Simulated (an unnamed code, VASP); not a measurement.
# AlN in two plane-wave programs, part 2 of 2

Aim: how closely do two programs agree when they are given the same cell, functional and k mesh? The cell is taken from a series of runs on this material, whose earlier steps may have relaxed, scaled, displaced or heated it; both programs get it as it stands.

VASP 6.6.1 and the unnamed code.

So far: The starting structure; VASP: relaxation of cell and atoms, r2SCAN.

## Step 3: unnamed code: relaxation of cell and atoms, r2SCAN

Level of this step: the unnamed code beside VASP: Kohn-Sham DFT, plane waves, r2SCAN (unnamed code).

The unnamed code runs on its PAW soft_1 files.

The same cell, functional, mesh and smearing now go to the unnamed code.

input.yaml reads:

```yaml
crystal:
  lattice:
    - [3.11, 0.0, 0.0]
    - [-1.555, 2.69333901, 0.0]
    - [0.0, 0.0, 20.0]
  atoms:
    - { symbol: Al, position: [0.33333333, 0.66666667, 0.0] }
    - { symbol: Al, position: [0.66666667, 0.33333333, 0.125] }
    - { symbol: Al, position: [0.0, 0.0, 0.25] }
    - { symbol: Al, position: [0.33333333, 0.66666667, 0.375] }
    - { symbol: Al, position: [0.66666667, 0.33333333, 0.5] }
    - { symbol: Al, position: [0.33333333, 0.66666667, 0.625] }
    - { symbol: Al, position: [0.0, 0.0, 0.75] }
    - { symbol: Al, position: [0.66666667, 0.33333333, 0.875] }
    - { symbol: "N", position: [0.33333333, 0.66666667, 0.09375] }
    - { symbol: "N", position: [0.66666667, 0.33333333, 0.21875] }
    - { symbol: "N", position: [0.0, 0.0, 0.34375] }
    - { symbol: "N", position: [0.33333333, 0.66666667, 0.46875] }
    - { symbol: "N", position: [0.66666667, 0.33333333, 0.59375] }
    - { symbol: "N", position: [0.33333333, 0.66666667, 0.71875] }
    - { symbol: "N", position: [0.0, 0.0, 0.84375] }
    - { symbol: "N", position: [0.66666667, 0.33333333, 0.96875] }
kpoints:
  mp_grid: { grid: [11, 11, 2] }
scf:
  occupations: { method: fermi_dirac, width: 0.02 }
hamiltonian:
  xc: r2scan
  pseudopotentials: { kind: paw, paw: { folder: soft_1 } }
basis:
  ecutwfc: 600
output:
  forces: true
  stress: true
  write_density: true
  write_potential: true
  elf: true
  volumetric_format: npy
relax:
  f_tol: 0.005
  max_steps: 70
  cell: { stress_tol: 0.02, p_target: 0 }
```

Run with:

```console
> dft run input.yaml --threads 4 --pin off --max-ram 10240MiB --backend cpu --events-out ev --progress --plain --runs-dir out
```

Numbers of over 12 decimals in the logs are rounded to 6 here.

The program printed:

```text
Engine: dft, aarch64-unknown-linux-gnu
Pseudopotentials: kind: paw
Pseudopotential: Al, paw, valence charge 3, recommended cutoff 500 eV (meta_gga), soft_1/Al.paw
Pseudopotential: N, paw, valence charge 5, recommended cutoff 500 eV (meta_gga), soft_1/N.paw
Functional definition: r2SCAN
  parameter k0 = 0.174
  parameter k1 = 0.065
  parameter a1 = 4.9479
  exchange = r2scan_x(k0 = k0, k1 = k1, a1 = a1)
  correlation = r2scan_c
Crystal: 16 atoms, lattice volume = 167.526 Å³
Basis set: ecut = 600 eV, 5611 PW (Γ), exchange–correlation on 100×100×640 points (64 copies of the dense FFT grid, shifted against one another)
Bands: 48, of which v1, the nominal top of the filled ones, is band 32 counted from 1 (31 counted from 0)
Symmetry: 12 space group operations
Space group: P63mc (ITA 186), of the structure as read, at distance tolerance 5.5e-5 Å
k-points: 32 of 242
Non-local potential: Al, projectors of the file, l = 0: 2, l = 1: 2, l = 2: 1
Non-local potential: N, projectors of the file, l = 0: 2, l = 1: 2, l = 2: 1
PAW form: soft (Blöchl's): semilocal exchange-correlation on the pseudo side does not see the compensation charge
PAW frozen core: Al, regenerated for the run's functional (the file was generated under x = pbe(κ = 0.804, μ = 0.219515), c = pbe(β = 0.066725))
PAW frozen core: N, regenerated for the run's functional (the file was generated under x = pbe(κ = 0.804, μ = 0.219515), c = pbe(β = 0.066725))
PAW one-centre angular grid: Al, 302 points (default); XC on 160 Gauss nodes
PAW one-centre angular grid: N, 302 points (default); XC on 160 Gauss nodes
Initial density: superposition of atomic densities (chi_scale 0.1, normalization cell, long waves kept (reshape's long-wave potential 0.00 eV rms))
Initial wavefunctions: pseudopotential atomic-orbital guess
Functional: x = r2scan, c = r2scan; τ floored in thin density (d = 2e-4 eV/Å³)
SCF iter   1: F=—  HF=-7435.727645 eV  |F-HF|=—  |Δ(HF+E_count)|=         —  Δρ=1.34e-1  dr2=3.72e1  dr2_τ=4.28e0  ethr=3.10e-3  ⟨swp⟩=7.1  Hψ=7193  notcnv=0  defer=99
preconditioner: auto → none  [insulator: Δε(μ)=5.611 eV  Ē_g=15.234 eV  σ=0.020 eV  W_gap=1.00  n_scr=14 (ndim 8)  ℏωp=23.0 eV  f_vac=0.000  D(μ)=0.00/eV (n_scr^D=0)  ε∞_Penn≈3.3]
SCF iter   2: F=—  HF=-7427.786661 eV  |F-HF|=—  |Δ(HF+E_count)|=    7.94e0  Δρ=6.51e-2  dr2=3.54e0  dr2_τ=1.63e0  ethr=3.10e-3  ⟨swp⟩=3.4  Hψ=3849  notcnv=0  defer=312
SCF iter   3: F=—  HF=-7427.541365 eV  |F-HF|=—  |Δ(HF+E_count)|=   2.45e-1  Δρ=2.38e-2  dr2=5.09e-1  dr2_τ=2.89e-2  ethr=3.10e-3  ⟨swp⟩=2.3  Hψ=2809  notcnv=0  defer=300
SCF iter   4: F=—  HF=-7427.573206 eV  |F-HF|=—  |Δ(HF+E_count)|=   3.18e-2  Δρ=1.77e-3  dr2=6.15e-3  dr2_τ=2.57e-4  ethr=7.96e-4  ⟨swp⟩=3.0  Hψ=2421  notcnv=0  defer=300
SCF iter   5: F=—  HF=-7427.572340 eV  |F-HF|=—  |Δ(HF+E_count)|=   8.66e-4  Δρ=7.77e-4  dr2=1.44e-3  dr2_τ=3.06e-5  ethr=9.61e-6  ⟨swp⟩=2.3  Hψ=2194  notcnv=0  defer=300
SCF iter   6: F=—  HF=-7427.571971 eV  |F-HF|=—  |Δ(HF+E_count)|=   3.69e-4  Δρ=2.85e-4  dr2=1.14e-4  dr2_τ=7.39e-6  ethr=2.25e-6  ⟨swp⟩=2.3  Hψ=1926  notcnv=0  defer=300
SCF iter   7: F=—  HF=-7427.571955 eV  |F-HF|=—  |Δ(HF+E_count)|=   1.60e-5  Δρ=1.12e-4  dr2=2.38e-5  dr2_τ=2.88e-6  ethr=1.78e-7  ⟨swp⟩=2.0  Hψ=2007  notcnv=0  defer=300
SCF iter   8: F=—  HF=-7427.571980 eV  |F-HF|=—  |Δ(HF+E_count)|=   2.50e-5  Δρ=1.94e-5  dr2=4.32e-7  dr2_τ=3.96e-8  ethr=3.72e-8  ⟨swp⟩=2.1  Hψ=2225  notcnv=0  defer=300
SCF iter   9: F=—  HF=-7427.571980 eV  |F-HF|=—  |Δ(HF+E_count)|=   2.55e-7  Δρ=9.77e-6  dr2=1.84e-7  dr2_τ=2.03e-8  ethr=1.56e-10  ⟨swp⟩=7.9  Hψ=7944  notcnv=0
SCF iter  10: F=-7427.571980 eV  HF=-7427.571980 eV  |F-HF|=3.89e-9  |Δ(HF+E_count)|=   2.95e-8  Δρ=2.26e-6  dr2=9.57e-9  dr2_τ=5.85e-10  ethr=1.56e-10  ⟨swp⟩=7.0  Hψ=7341  notcnv=0
SCF 1 converged in 10 iterations: F = -7427.571980 eV  dr2 = 9.57e-9
  greatest PAW one-centre occupation: 0.797 electrons in one spin orbital (limit 2), on the N atom at site 11 (counted from 0), in its partial waves of l = 0
relax step   1: F+E_penalty+E_count = -7427.57198032 eV  Δ(F+E_penalty+E_count) = +0.000e0 eV  max|allowed force component| = 4.138e-1 eV/Å  Δτ_max = 0.0000 Å  P = -0.889 GPa  Ω = 167.526 Å³  (10 SCF iters, dr2 threshold 1.00e-7 eV, accepted)
[...]
relax step   5: F+E_penalty+E_count = -7427.60918283 eV  Δ(F+E_penalty+E_count) = -8.754e-6 eV  max|allowed force component| = 1.667e-4 eV/Å  Δτ_max = 0.0004 Å  P = -0.001 GPa  Ω = 166.762 Å³  energy of the carried Pulay correction = +1.972e-4 eV  (5 SCF iters, dr2 threshold 1.11e-8 eV, accepted)
[...]
relax step   6: F+E_penalty+E_count = -7427.60900017 eV  Δ(F+E_penalty+E_count) = +1.827e-4 eV  max|allowed force component| = 1.441e-4 eV/Å  Δτ_max = 0.0000 Å  P = -0.001 GPa  Ω = 166.762 Å³  stress off target by 1.64e-3 GPa  SCF on the basis re-selected at this cell (its energy is not comparable with the rows above)  (5 SCF iters)
basis re-selected at this cell: Δ(F+E_penalty+E_count) = +1.827e-4 eV, ΔP = -0.000 GPa vs the last step (what re-selecting the basis moved, of the pressure what is left beyond the Pulay correction that the steps carried, after the strain that the cell walked since its last selection, with what the two solves' SCF thresholds leave and, on support functions, any second-order correction that the steps lacked; it is no measure of the basis error at this ecutwfc). The dense FFT grid was sized anew with the basis: this SCF ran on 25×25×162 points, the steps before it on 25×25×160, so part of this shift can come from that change (see relax.cell in the input reference). [rest of the remark cut]
SCF converged after 5 iterations
Free energy (F): -7427.609000 eV
Harris-Foulkes:  -7427.609000 eV  (|F-HF|=0.00e0)
Internal energy: -7427.609000 eV  (E = F + TS)
E sigma→0 (E₀):  -7427.609000 eV
Fermi energy:    8.902570 eV
--- Per-component energies (eV) ---
  E_band       = 91.066697
  E_kinetic    = 1261.841321
  E_local      = -1681.534463  (includes V_loc(G=0)·N_el)
  E_nonlocal   = 348.693670
  E_hartree    = 625.674259
  E_xc         = -770.254889
  E_vxc        = -942.863060  (∫ρ·V_xc dr)
  E_paw        = -4839.757940  (= ΣΔE_a)
  E_vpaw       = -196.713022  (= ΣTr[D̂ρ^β])
  E_aug_tail   = 0.000137  (compensation charges beyond the density's cutoff)
  E_vtau       = 50.293657  (kinetic-family band-sum trace: ∫τ·v_τ [+ j·A + Jᵃ·Aᵃ] dr)
  E_ewald      = -2371.553712
  E_core_change = -0.717383  (= ΣΔE_core)
  E_smearing   = -0.000000  (= −TS)
  E_closure    = 0.000000  (closes the sum)
  Σ components = -7427.609000   (vs F -7427.609000, Δ=0.00e0)
--- Forces (eV/Å), atoms counted from 1 ---
  atom   1  Al     0.00000000     0.00000000    -0.00012878
  atom   2  Al     0.00000000    -0.00000000    -0.00001787
  atom   3  Al     0.00000000    -0.00000000    -0.00008835
  atom   4  Al     0.00000000    -0.00000000     0.00009645
  atom   5  Al     0.00000000    -0.00000000    -0.00012878
  atom   6  Al     0.00000000     0.00000000    -0.00001787
  atom   7  Al     0.00000000     0.00000000    -0.00008835
  atom   8  Al     0.00000000     0.00000000     0.00009645
  atom   9  N      0.00000000    -0.00000000     0.00001890
  atom  10  N      0.00000000     0.00000000     0.00008682
  atom  11  N      0.00000000     0.00000000     0.00015710
  atom  12  N     -0.00000000     0.00000000    -0.00002057
  atom  13  N     -0.00000000     0.00000000     0.00001890
  atom  14  N      0.00000000    -0.00000000     0.00008682
  atom  15  N      0.00000000    -0.00000000     0.00015710
  atom  16  N     -0.00000000    -0.00000000    -0.00002057
  max |Σ_I F_I| component: 2.07e-4 eV/Å
--- Stress (GPa, compression-positive) ---
       -0.001644      -0.000000       0.000000
       -0.000000      -0.001644      -0.000000
        0.000000      -0.000000       0.000458
  P = ⅓ Tr σ = -0.0009 GPa (-0.009 kbar)
--- Band table (eV; the first three rows and the last of 32) ---
  k-point 0: bands = [... 28 lower, 6.6306, 6.6932, 6.6932, 6.7353, 11.5773, 12.4791, 12.5936, 13.8636, ... 12 higher]
  k-point 1: bands = [... 28 lower, 6.6723, 6.6723, 6.6723, 6.6723, 11.8666, 11.8666, 13.2835, 13.2835, ... 12 higher]
  k-point 2: bands = [... 28 lower, 6.5485, 6.5985, 6.6817, 6.6993, 12.0846, 12.8271, 12.9330, 14.1015, ... 12 higher]
  k-point 31: bands = [... 28 lower, 5.5280, 5.5280, 5.7610, 5.7610, 12.9647, 12.9647, 13.4944, 13.4944, ... 12 higher]
--- Relaxed structure (5 steps of the walk, 5 accepted, 1 SCFs on fresh bases) ---
  F+E_penalty+E_count = -7427.60900017 eV   max|allowed force component| = 1.441e-4 eV/Å   (the final SCF, on the basis selected at the relaxed cell)
  cell:  # Å, volume = 166.7625 Å³
    - [3.093071, 0, 1.6004287357535672e-19]
    - [-1.546536, 2.678678, 0]
    - [1.029214620255099e-18, 0.0, 20.127407]
  atoms:
    - { symbol: Al, position: [0.333333, 0.666667, 0.000200489] }
    - { symbol: Al, position: [0.666667, 0.333333, 0.124438] }
    - { symbol: Al, position: [0, 0, 0.249721] }
    - { symbol: Al, position: [0.333333, 0.666667, 0.374965] }
    - { symbol: Al, position: [0.666667, 0.333333, 0.500200] }
    - { symbol: Al, position: [0.333333, 0.666667, 0.624438] }
    - { symbol: Al, position: [0, 0, 0.749721] }
    - { symbol: Al, position: [0.666667, 0.333333, 0.874965] }
    - { symbol: N, position: [0.333333, 0.666667, 0.093908] }
    - { symbol: N, position: [0.666667, 0.333333, 0.218668] }
    - { symbol: N, position: [0, 0, 0.343936] }
    - { symbol: N, position: [0.333333, 0.666667, 0.469163] }
    - { symbol: N, position: [0.666667, 0.333333, 0.593908] }
    - { symbol: N, position: [0.333333, 0.666667, 0.718668] }
    - { symbol: N, position: [0, 0, 0.843936] }
    - { symbol: N, position: [0.666667, 0.333333, 0.969163] }
```

Together with a second run for the bands and any earlier pass of the relaxation (not shown), it took 1.9 min on 4 threads of Arm Neoverse V1, shared host.

The column dr2 measures how far the density is from self-consistency, as an energy; F and HF (Harris–Foulkes) agree once it is small.

## Step 4: Side by side

Known differences besides the potentials themselves: VASP keeps PBE cores, the unnamed code makes them for the functional; the cutoff is 600 eV in the unnamed code and 660 eV in VASP; the unnamed code adds a Pulay correction to the stress that steers its cell, VASP none. Total energies have different zeros and are not compared.

Compared:

| quantity | unnamed code | VASP | difference |
| --- | --- | --- | --- |
| volume (Å³) | 166.76 | 166.52 | +0.14 % |
| edge a after relaxation, in the typed setting (Å) | 3.093 | 3.092 | +0.05 % |
| edge c after relaxation, in the typed setting (Å) | 20.127 | 20.117 | +0.05 % |

## Step 5: Summary of results

| Item | Value |
| --- | --- |
| difference in volume (relaxation of cell and atoms, r2SCAN) | 0.14 % |

In words: The difference in volume is 0.14 % (relaxation of cell and atoms, r2SCAN), within the 1.2 % picked in this series as the mark of a large difference, as far as the stopping tolerances let one tell. How closely two codes agree says nothing of how well the functional describes the real material.

[Lines on the potential files, build, host, timing and source positions are cut from VASP's logs without a mark.]

[Logs are printed without paths, hosts, clocks, repeated set-up lines and the standing remarks that a program may print on its own settings, such as how far it seeks lower states.]

[Hosts, paths, dates, database ids (printed as entryN), source tags and the programs' standing remarks are cut or masked in the printed files.]

[VASP runs that did not converge can be left out without a line of their own.]
